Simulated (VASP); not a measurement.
A convergence study with VASP on MoSi$_{2}$ (MoSi2 type): one setting is varied, all else stays as given below, so the limit is that of these other settings. The cell's lengths are 1 % over those of the tabulated start and one atom is moved, so it is off equilibrium.

```
CELL_PARAMETERS angstrom
     -1.62105     1.62105     3.96425
      1.62105    -1.62105     3.96425
      1.62105     1.62105    -3.96425
ATOMIC_POSITIONS crystal
  Si 0.66500 0.66500 0.00000
  Si 0.33500 0.33500 0.00000
  Mo 0.00000 0.01869 0.01869
```

All values below come from PBE GGA, VASP's PBE PAW potentials (set 64) (plane waves; VASP). The tightest run used: 700 eV cut-off, 15×15×15 Γ-centred mesh, first-order Methfessel-Paxton smearing of 0.10 eV, potentials Si Mo_sv.

Q: The settings run are ENCUT = 150; ENCUT = 200; ENCUT = 250; ENCUT = 300; ENCUT = 350; ENCUT = 400; ENCUT = 450; ENCUT = 500; ENCUT = 550; ENCUT = 600; ENCUT = 650; ENCUT = 700. From which on does the stress (every component) stay within 0.5 GPa of the tightest run?

A: From ENCUT = 400 on: it is off by 0.40 there and by no more than 0.5 in any finer run, while ENCUT = 350 is off by 0.67.
```csv
setting,E (eV/atom),pressure (GPa),largest force (eV/Å),plane waves,difference judged (GPa)
ENCUT = 150,-6.6309,-200.37,0.477,185,196.94
ENCUT = 200,-7.6358,-32.87,0.482,279,29.05
ENCUT = 250,-7.7297,-6.05,0.515,382,2.01
ENCUT = 300,-7.7393,-4.38,0.512,511,0.33
ENCUT = 350,-7.7423,-4.74,0.511,631,0.67
ENCUT = 400,-7.7437,-4.47,0.509,779,0.40
ENCUT = 450,-7.7444,-4.16,0.508,930,0.09
ENCUT = 500,-7.7446,-4.08,0.508,1079,0.01
ENCUT = 550,-7.7445,-4.11,0.508,1235,0.04
ENCUT = 600,-7.7446,-4.12,0.508,1424,0.05
ENCUT = 650,-7.7447,-4.10,0.508,1621,0.03
ENCUT = 700,-7.7447,-4.07,0.508,1782,0.00
```

Left out are rungs that failed or repeat a setting and relaxations that didn't move; long series are thinned to 24 rows.

The compound is MoSi2 in the MoSi2 type structure. The cell was not relaxed at this level, forces remain on its atoms.
